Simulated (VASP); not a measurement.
# GeH₂S: convergence, molecular dynamics at constant energy

GeH₂S, molecule in box, 4 atoms in the cell. PBE, molecular dynamics; PAW potentials S, Ge_d, H (PBE set). VASP 6.6.1.

Wanted: spread of the conserved energy within 1 meV/atom.

Ensemble: NVE; Temperature set (K): 600; Hydrogen mass (amu): natural.

POSCAR:
```
GeH2S
1.0
   11.0000000000      0.0000000000      0.0000000000
    0.0000000000     12.0000000000      0.0000000000
    0.0000000000      0.0000000000     11.0000000000
S Ge H
1 1 2
Direct
    0.4637227300      0.3947625000      0.5265363600
    0.4275045500      0.5564041700      0.4342363600
    0.5748590900      0.4147375000      0.5719454500
    0.5550409100      0.6087375000      0.4728000000
```

## Time step (fs)

| Time step (fs) | Spread of the conserved energy (meV/atom) | Time (s) |
|---|---|---|
| 3 | 1.1 | 32 |
| 2 | 0.5 | 38 |
| 1.5 | 0.3 | 40 |
| 1 | 0.1 | 49 |
| 0.75 | 0.1 | 58 |
| 0.5 | 0.0 | 80 |
| 0.25 (reference) | 0.0 | 138 |

## Question

The rows run from the loosest to the tightest. For each series: choose the loosest value from which every tighter one stays within the tolerance.

## Answer

- Time step (fs): 2

## All choices together

| Input | Spread of the conserved energy (meV/atom) | Time (s) |
|---|---|---|
| chosen settings | 0.5 | 38 |
| reference settings throughout | 0.0 | 138 |

The tolerance is met.

## The input

INCAR:
```
SYSTEM = GeH2S
  ALGO = Normal
  ANDERSEN_PROB = 0.0
  EDIFF = 1E-6
  ENCUT = 310
  GGA = PE
  IBRION = 0
  ISIF = 0
  ISMEAR = 0
  ISYM = 0
  LASPH = .TRUE.
  LCHARG = .FALSE.
  LREAL = Auto
  LWAVE = .FALSE.
  MDALGO = 1
  NCORE = 4
  NELM = 60
  NELMIN = 4
  NSW = 20
  POTIM = 2.0
  PREC = Normal
  RANDOM_SEED = 123160 0 0
  SIGMA = 0.05
  TEBEG = 600
```

KPOINTS:
```
k-points
0
Gamma
  1 1 1
```

Commands:
```
cat potpaw_PBE.64/S/POTCAR potpaw_PBE.64/Ge_d/POTCAR potpaw_PBE.64/H/POTCAR > POTCAR
mpirun -np 4 vasp_gam > vasp.out
```

Limits: 40 fs of 4 atoms are too short for converged averages.

The chosen input took VASP 6.6.1 38 s on 4 cores (Intel Xeon 6975P-C (Granite Rapids)), a shared host.

## An input that fails: time step far too long

It runs to its end, but gives no usable result.

Changed tags against the starting input:
```
- NSW = 80
- POTIM = 0.5
+ NSW = 20
+ POTIM = 5
```
